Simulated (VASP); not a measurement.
Calculation: PBE GGA, VASP's PBE PAW potentials (set 64) (plane waves; VASP).

The input files of a VASP run:

POSCAR:
```
AlGa31As32
1.0
 11.5222104216   0.0000000000   0.0000000000
  0.0000000000  11.5222104216   0.0000000000
  0.0000000000   0.0000000000  11.5222104216
Ga As Al
31 32 1
Cart
  5.7611052108   0.0000000000   0.0000000000
  8.6416578162   2.8805526054   0.0000000000
  8.6416578162   0.0000000000   2.8805526054
  0.0000000000   0.0000000000   0.0000000000
  2.8805526054   2.8805526054   0.0000000000
  5.7611052108   5.7611052108   0.0000000000
  8.6416578162   8.6416578162   0.0000000000
  2.8805526054   0.0000000000   2.8805526054
  5.7611052108   2.8805526054   2.8805526054
  8.6416578162   5.7611052108   2.8805526054
  5.7611052108   0.0000000000   5.7611052108
  8.6416578162   2.8805526054   5.7611052108
  8.6416578162   0.0000000000   8.6416578162
  0.0000000000   5.7611052108   0.0000000000
  2.8805526054   8.6416578162   0.0000000000
  0.0000000000   2.8805526054   2.8805526054
  2.8805526054   5.7611052108   2.8805526054
  5.7611052108   8.6416578162   2.8805526054
  0.0000000000   0.0000000000   5.7611052108
  2.8805526054   2.8805526054   5.7611052108
  8.6416578162   8.6416578162   5.7611052108
  2.8805526054   0.0000000000   8.6416578162
  5.7611052108   2.8805526054   8.6416578162
  8.6416578162   5.7611052108   8.6416578162
  0.0000000000   8.6416578162   2.8805526054
  0.0000000000   5.7611052108   5.7611052108
  2.8805526054   8.6416578162   5.7611052108
  0.0000000000   2.8805526054   8.6416578162
  2.8805526054   5.7611052108   8.6416578162
  5.7611052108   8.6416578162   8.6416578162
  0.0000000000   8.6416578162   8.6416578162
  7.2013815135   1.4402763027   1.4402763027
 10.0819341189   4.3208289081   1.4402763027
 10.0819341189   1.4402763027   4.3208289081
  1.4402763027   1.4402763027   1.4402763027
  4.3208289081   4.3208289081   1.4402763027
  7.2013815135   7.2013815135   1.4402763027
 10.0819341189  10.0819341189   1.4402763027
  4.3208289081   1.4402763027   4.3208289081
  7.2061401864   4.3684732482   4.3613409999
 10.0819341189   7.2013815135   4.3208289081
  7.2013815135   1.4402763027   7.2013815135
 10.0819341189   4.3208289081   7.2013815135
 10.0819341189   1.4402763027  10.0819341189
  1.4402763027   7.2013815135   1.4402763027
  4.3208289081  10.0819341189   1.4402763027
  1.4402763027   4.3208289081   4.3208289081
  4.3316136971   7.2208425269   4.3249423372
  7.2013815135  10.0819341189   4.3208289081
  1.4402763027   1.4402763027   7.2013815135
  4.3332037621   4.3685884703   7.2182615518
  7.1771157384   7.1596250229   7.2191141953
 10.0819341189  10.0819341189   7.2013815135
  4.3208289081   1.4402763027  10.0819341189
  7.2013815135   4.3208289081  10.0819341189
 10.0819341189   7.2013815135  10.0819341189
  1.4402763027  10.0819341189   4.3208289081
  1.4402763027   7.2013815135   7.2013815135
  4.3208289081  10.0819341189   7.2013815135
  1.4402763027   4.3208289081  10.0819341189
  4.3208289081   7.2013815135  10.0819341189
  7.2013815135  10.0819341189  10.0819341189
  1.4402763027  10.0819341189  10.0819341189
  5.7556897719   5.7330140618   5.8004305150
```

File KPOINTS:
```
K-points
0
Gamma
1 1 1
0 0 0
```

INCAR:
```
# general
SYSTEM =AlGa31As32
PREC   =Normal
ENCUT  =400   # plane-wave cut-off (eV)
LREAL  =Auto   # projection in real space or not
LASPH  =.TRUE.
ISYM   =0
NELECT =259.0

# electronic loop
EDIFF  =1E-5
NELM   =100
NELMIN =4
ALGO   =Fast   # Davidson, then RMM-DIIS
LMAXMIX=4   # l cut-off of mixed one-centre charges

# smearing
ISMEAR =0   # Gaussian
SIGMA  =0.05   # width (eV)

# functional
GGA    =PE   # PBE

# spin
ISPIN  =2   # spin-polarised
MAGMOM =64*0.0156
NUPDOWN=1

# ions
IBRION =2   # conjugate gradients
NSW    =60   # most ionic steps
ISIF   =2
EDIFFG =-0.03

# output
LWAVE  =.TRUE.
LCHARG =.FALSE.
LORBIT =10
```

POTCAR, in this order: Ga As Al (PBE.64 set). Program: vasp_gam.

The run wrote:

OSZICAR:
```
       N       E                     dE             d eps       ncg     rms          rms(c)
DAV:   1     0.157051862399E+04    0.15705E+04   -0.93829E+04   648   0.113E+03
DAV:   2    -0.588187240349E+02   -0.16293E+04   -0.15526E+04   830   0.203E+02
DAV:   3    -0.251845384590E+03   -0.19303E+03   -0.18802E+03   768   0.718E+01
DAV:   4    -0.258615754925E+03   -0.67704E+01   -0.66806E+01   752   0.137E+01
DAV:   5    -0.258780100568E+03   -0.16435E+00   -0.16358E+00   784   0.209E+00    0.212E+01
RMM:   6    -0.252725581217E+03    0.60545E+01   -0.87757E+00   648   0.409E+00    0.125E+01
RMM:   7    -0.251950595819E+03    0.77499E+00   -0.12550E+01   648   0.479E+00    0.297E+00
RMM:   8    -0.251780887997E+03    0.16971E+00   -0.12007E+00   648   0.216E+00    0.140E+00
RMM:   9    -0.251813378742E+03   -0.32491E-01   -0.20369E-01   654   0.776E-01    0.566E-01
RMM:  10    -0.251800803863E+03    0.12575E-01   -0.76623E-02   650   0.420E-01    0.207E-01
RMM:  11    -0.251804912091E+03   -0.41082E-02   -0.18940E-02   673   0.221E-01    0.176E-01
RMM:  12    -0.251803495197E+03    0.14169E-02   -0.35800E-03   653   0.101E-01    0.391E-02
RMM:  13    -0.251803569774E+03   -0.74577E-04   -0.17306E-03   672   0.560E-02    0.347E-02
RMM:  14    -0.251803577450E+03   -0.76758E-05   -0.15832E-04   665   0.244E-02    0.251E-02
RMM:  15    -0.251803557268E+03    0.20182E-04   -0.72272E-05   644   0.141E-02    0.549E-03
RMM:  16    -0.251803559285E+03   -0.20170E-05   -0.18067E-05   397   0.672E-03
   1 F= -.25180356E+03 E0= -.25178442E+03  d E =-.251804E+03  mag=     1.0000
       N       E                     dE             d eps       ncg     rms          rms(c)
DAV:   1    -0.251840854346E+03   -0.37297E-01   -0.13683E+00   736   0.207E+00    0.387E-01
RMM:   2    -0.251848076277E+03   -0.72219E-02   -0.85541E-02   648   0.509E-01    0.126E-01
RMM:   3    -0.251848977660E+03   -0.90138E-03   -0.11924E-02   659   0.200E-01    0.715E-02
RMM:   4    -0.251849036875E+03   -0.59215E-04   -0.21946E-03   664   0.841E-02    0.340E-02
RMM:   5    -0.251849082107E+03   -0.45232E-04   -0.49316E-04   697   0.393E-02    0.211E-02
RMM:   6    -0.251849087364E+03   -0.52572E-05   -0.78680E-05   531   0.169E-02
   2 F= -.25184909E+03 E0= -.25182981E+03  d E =-.455281E-01  mag=     1.0000
       N       E                     dE             d eps       ncg     rms          rms(c)
DAV:   1    -0.251852442352E+03   -0.33602E-02   -0.28802E-01   704   0.954E-01    0.181E-01
RMM:   2    -0.251853989837E+03   -0.15475E-02   -0.18418E-02   648   0.237E-01    0.585E-02
RMM:   3    -0.251854191122E+03   -0.20129E-03   -0.26256E-03   659   0.941E-02    0.326E-02
RMM:   4    -0.251854206645E+03   -0.15523E-04   -0.47131E-04   658   0.396E-02    0.164E-02
RMM:   5    -0.251854216881E+03   -0.10237E-04   -0.11119E-04   593   0.190E-02    0.103E-02
RMM:   6    -0.251854218193E+03   -0.13112E-05   -0.17828E-05   415   0.822E-03
   3 F= -.25185422E+03 E0= -.25183492E+03  d E =-.506589E-01  mag=     1.0000
       N       E                     dE             d eps       ncg     rms          rms(c)
DAV:   1    -0.251856067923E+03   -0.18510E-02   -0.79734E-02   704   0.522E-01    0.102E-01
RMM:   2    -0.251856522604E+03   -0.45468E-03   -0.55741E-03   648   0.132E-01    0.308E-02
RMM:   3    -0.251856593017E+03   -0.70413E-04   -0.83305E-04   659   0.531E-02    0.187E-02
RMM:   4    -0.251856596600E+03   -0.35830E-05   -0.13709E-04   651   0.217E-02    0.928E-03
RMM:   5    -0.251856599089E+03   -0.24887E-05   -0.30541E-05   456   0.102E-02
   4 F= -.25185660E+03 E0= -.25183728E+03  d E =-.238090E-02  mag=     1.0000
       N       E                     dE             d eps       ncg     rms          rms(c)
DAV:   1    -0.251856775950E+03   -0.17935E-03   -0.25728E-02   712   0.296E-01    0.576E-02
RMM:   2    -0.251856927599E+03   -0.15165E-03   -0.18262E-03   648   0.760E-02    0.180E-02
RMM:   3    -0.251856952363E+03   -0.24764E-04   -0.28050E-04   659   0.307E-02    0.114E-02
RMM:   4    -0.251856953645E+03   -0.12827E-05   -0.45185E-05   504   0.125E-02
   5 F= -.25185695E+03 E0= -.25183764E+03  d E =-.273545E-02  mag=     1.0000
       N       E                     dE             d eps       ncg     rms          rms(c)
DAV:   1    -0.251857437186E+03   -0.48482E-03   -0.11029E-02   688   0.200E-01    0.405E-02
RMM:   2    -0.251857492351E+03   -0.55165E-04   -0.72410E-04   648   0.500E-02    0.144E-02
RMM:   3    -0.251857503396E+03   -0.11046E-04   -0.12379E-04   637   0.207E-02    0.889E-03
RMM:   4    -0.251857503436E+03   -0.39459E-07   -0.15141E-05   399   0.795E-03
   6 F= -.25185750E+03 E0= -.25183819E+03  d E =-.549790E-03  mag=     1.0000
       N       E                     dE             d eps       ncg     rms          rms(c)
DAV:   1    -0.251857636774E+03   -0.13338E-03   -0.17214E-02   688   0.250E-01    0.505E-02
RMM:   2    -0.251857723132E+03   -0.86358E-04   -0.11420E-03   648   0.625E-02    0.178E-02
RMM:   3    -0.251857741738E+03   -0.18606E-04   -0.20266E-04   697   0.260E-02    0.114E-02
RMM:   4    -0.251857741612E+03    0.12569E-06   -0.23071E-05   420   0.988E-03
   7 F= -.25185774E+03 E0= -.25183843E+03  d E =-.787967E-03  mag=     1.0000
```

### OUTCAR
```
------------------------ aborting loop because EDIFF is reached ----------------------------------------
  FORCE on cell =-STRESS in cart. coord.  units (eV):
  Direction    XX          YY          ZZ          XY          YZ          ZX
  --------------------------------------------------------------------------------------
  Total       41.9924857     41.9759107     41.9765591      0.1668505      0.0146682      0.0250416
  in kB       43.9819782     43.9646180     43.9652971      0.1747554      0.0153632      0.0262280
  external PRESSURE =      43.9706311 kB  Pullay stress =       0.0000000 kB
  volume of cell :     1529.70
      direct lattice vectors                 reciprocal lattice vectors
    11.522210422  0.000000000  0.000000000     0.086788903  0.000000000  0.000000000
     0.000000000 11.522210422  0.000000000     0.000000000  0.086788903  0.000000000
     0.000000000  0.000000000 11.522210422     0.000000000  0.000000000  0.086788903
  FREE ENERGIE OF THE ION-ELECTRON SYSTEM (eV)
  ---------------------------------------------------
  free  energy   TOTEN  =      -251.8577416122 eV

  energy  without entropy=     -251.8191091733  energy(sigma->0) =     -251.83842539

 total charge

# of ion       s       p       d       tot
------------------------------------------
    1        1.083   1.145   0.127   2.355
    2        1.097   1.138   0.126   2.361
    3        1.097   1.137   0.126   2.359
    4        1.090   1.144   0.127   2.361
    5        1.097   1.137   0.126   2.360
    6        1.091   1.144   0.127   2.362
    7        1.097   1.138   0.126   2.360
    8        1.097   1.137   0.125   2.359
    9        1.096   1.136   0.126   2.358
   10        1.096   1.136   0.126   2.358
   11        1.091   1.143   0.127   2.361
   12        1.096   1.137   0.126   2.358
   13        1.097   1.137   0.126   2.360
   14        1.083   1.146   0.128   2.356
   15        1.097   1.138   0.126   2.361
   16        1.097   1.137   0.126   2.360
   17        1.096   1.136   0.126   2.358
   18        1.096   1.136   0.126   2.358
   19        1.083   1.144   0.127   2.354
   20        1.096   1.137   0.126   2.358
   21        1.096   1.137   0.126   2.359
   22        1.097   1.138   0.126   2.360
   23        1.096   1.137   0.126   2.359
   24        1.096   1.136   0.126   2.358
   25        1.097   1.137   0.126   2.359
   26        1.091   1.144   0.127   2.362
   27        1.096   1.137   0.126   2.359
   28        1.097   1.138   0.126   2.361
   29        1.096   1.136   0.126   2.358
   30        1.096   1.137   0.126   2.359
   31        1.097   1.138   0.126   2.361
   32        1.221   1.591   0.024   2.836
   33        1.221   1.591   0.024   2.836
   34        1.221   1.590   0.024   2.835
   35        1.223   1.591   0.024   2.838
   36        1.224   1.591   0.024   2.839
   37        1.224   1.591   0.024   2.839
   38        1.223   1.591   0.024   2.838
   39        1.224   1.590   0.024   2.838
   40        1.215   1.614   0.024   2.853
   41        1.224   1.591   0.024   2.839
   42        1.223   1.591   0.024   2.839
   43        1.224   1.591   0.024   2.839
   44        1.223   1.591   0.024   2.838
   45        1.221   1.591   0.024   2.836
   46        1.221   1.591   0.024   2.836
   47        1.224   1.591   0.024   2.839
   48        1.215   1.614   0.024   2.853
   49        1.224   1.590   0.024   2.839
   50        1.221   1.591   0.024   2.836
   51        1.215   1.613   0.024   2.852
   52        1.215   1.614   0.024   2.853
   53        1.221   1.591   0.024   2.836
   54        1.221   1.591   0.024   2.836
   55        1.224   1.591   0.024   2.839
   56        1.221   1.591   0.024   2.836
   57        1.221   1.591   0.024   2.836
   58        1.223   1.591   0.024   2.839
   59        1.224   1.591   0.024   2.839
   60        1.221   1.591   0.024   2.836
   61        1.224   1.591   0.024   2.839
   62        1.221   1.591   0.024   2.836
   63        1.223   1.591   0.024   2.838
   64        0.405   0.366   0.000   0.771
--------------------------------------------------
tot         73.412  86.662   4.687 164.761

 magnetization (x)

# of ion       s       p       d       tot
------------------------------------------
    1       -0.000   0.004   0.001   0.004
    2        0.013   0.003   0.000   0.016
    3        0.013   0.003   0.000   0.016
    4       -0.000   0.003   0.001   0.003
    5        0.013   0.003   0.000   0.016
    6       -0.000   0.003   0.001   0.003
    7        0.013   0.003   0.000   0.016
    8        0.013   0.003   0.000   0.016
    9        0.013   0.003   0.000   0.016
   10        0.013   0.003   0.000   0.016
   11       -0.000   0.003   0.001   0.003
   12        0.013   0.003   0.000   0.016
   13        0.013   0.003   0.000   0.016
   14       -0.000   0.004   0.001   0.004
   15        0.013   0.003   0.000   0.016
   16        0.013   0.003   0.000   0.016
   17        0.013   0.003   0.000   0.016
...
```
(Selected blocks of OUTCAR.)

CONTCAR:
```
AlGa31As32
   1.00000000000000
    11.5222104216000005    0.0000000000000000    0.0000000000000000
     0.0000000000000000   11.5222104216000005    0.0000000000000000
     0.0000000000000000    0.0000000000000000   11.5222104216000005
  Ga              As              Al
    31    32     1
Direct
     0.5000139718425415    0.0001121917270481    0.0001435213227239
     0.7499624888286984    0.2498702088413572    0.0000419549684645
     0.7499468013161046    0.9997635957284874    0.2500906898960166
     0.9999730169042073    0.9999648523432125    0.9999835027060485
     0.2501911680825607    0.2500865044710378    0.0003887635281095
     0.4999090403751227    0.4998992423013802    0.0001570126047273
     0.7499497641726225    0.7499830266955988    0.0001964791123745
     0.2501665531874642    0.0004121666553939    0.2501679511954026
     0.5003808081735465    0.2508554886536281    0.2508813523432563
     0.7499131032562535    0.5005440170231006    0.2503526732683433
     0.4999282103871397    0.0000447640697154    0.4999116292061204
     0.7498149136337439    0.2502981917531557    0.5003597182963808
     0.7499486997516643    0.0001887666679060    0.7499072505606065
     0.9999219980343277    0.5000244986703382    0.0002246028469260
     0.2499098693763308    0.7500563359150046    0.0000130049645330
     0.0002848268851042    0.2501286306212879    0.2501123892930482
     0.2505134086148773    0.5000916716215442    0.2504910910785501
     0.5003850048144292    0.7499581478267203    0.2502273433655098
     0.9998706831330768    0.9999779940164688    0.5000465076659147
     0.2503803671087790    0.2504709071462907    0.5001019146512830
     0.7493683540381153    0.7493305220338645    0.5003433854351503
     0.2500247569894315    0.9998018446266779    0.7499450543431765
     0.5003258448571002    0.2501026520825958    0.7500427916223045
     0.7501906380481811    0.4993257036343332    0.7503728312461988
     0.9997978896080736    0.7500137209530406    0.2500702064102515
     0.0000306631138635    0.4999424677312460    0.4998879243995105
     0.2502116413105138    0.7499470547785276    0.5002172053954538
     0.9999100776820409    0.2499401825593688    0.7499488633984444
     0.2495033938558885    0.5008036683835703    0.7505110199041282
     0.4996660444227164    0.7499502747858576    0.7501017546281040
     0.0000963249149224    0.7501058679086687    0.7499049056135284
     0.6247455893123395    0.1251661397758096    0.1252779229802812
     0.8749470654398578    0.3751265236500725    0.1250864020664744
     0.8749790056291117    0.1250813840406447    0.3751793944619335
     0.1248965906435565    0.1249168841019629    0.1248825790104364
     0.3752697162028673    0.3750906391234088    0.1252123510581205
     0.6248752300117865    0.6248926695002537    0.1248573313316509
     0.8750813362660105    0.8750915396818865    0.1248751665286261
     0.3752248883995867    0.1252944106453355    0.3751892437649014
     0.6245003700147942    0.3762685750503598    0.3762490006199627
     0.8750257751840538    0.6250631962303358    0.3753528898275038
     0.6248486596699198    0.1249580343828245    0.6248786327611253
     0.8752529625269587    0.3750224752318478    0.6249132041449914
     0.8751113649392143    0.1249076587656582    0.8750934484579601
     0.1250195337135310    0.6247954948584334    0.1250973790434438
     0.3751288035090578    0.8751015774896201    0.1250281132167448
     0.1251306661134926    0.3751255965178000    0.3751763831466402
     0.3756695696146652    0.6247251557223631    0.3757121247939023
     0.6250291304922277    0.8749421236944498    0.3753324018564340
     0.1250695865407861    0.1250458393482150    0.6248167204400078
     0.3752380309532958    0.3758493835245474    0.6251622162182353
     0.6243430591985469    0.6240985706921017    0.6250783853718282
     0.8747956359774735    0.8748929940626087    0.6247578660704783
     0.3751283818673163    0.1249995623166161    0.8750278822721749
     0.6248607987463537    0.3749426546005729    0.8753179155780814
     0.8751495321205048    0.6248608129929000    0.8751229127529104
     0.1249916295898746    0.8751313754382316    0.3751665114397081
     0.1247603312290700    0.6250452997905819    0.6247837630132729
     0.3751289039575392    0.8750906863026429    0.6249246524395317
     0.1248110526198213    0.3750254377486760    0.8752523228284909
     0.3751011786225221    0.6250299799412129    0.8753684189550025
     0.6248303564868432    0.8751299785662474    0.8750870705901024
     0.1248964785417631    0.8750971619352141    0.8750844098329891
     0.4995154591458261    0.5001020220501358    0.5007996878554680
```

The cell is charged, with a uniform compensating background. The supercell is sampled at Γ alone, which is coarse: total energies, pressure and levels can be off, energies of defects by several tenths of an eV.

The cell is a supercell with a defect, built from GaAs (zinc blende): Al_Ga, charge -3. Al has the same valence as Ga, so the three added electrons go into conduction-band states spread over the host, as the site moments show, and not into a level bound to the defect. This isn't a localised charge state of Al_Ga, and the energy and pressure carry no correction for the cell's charge.
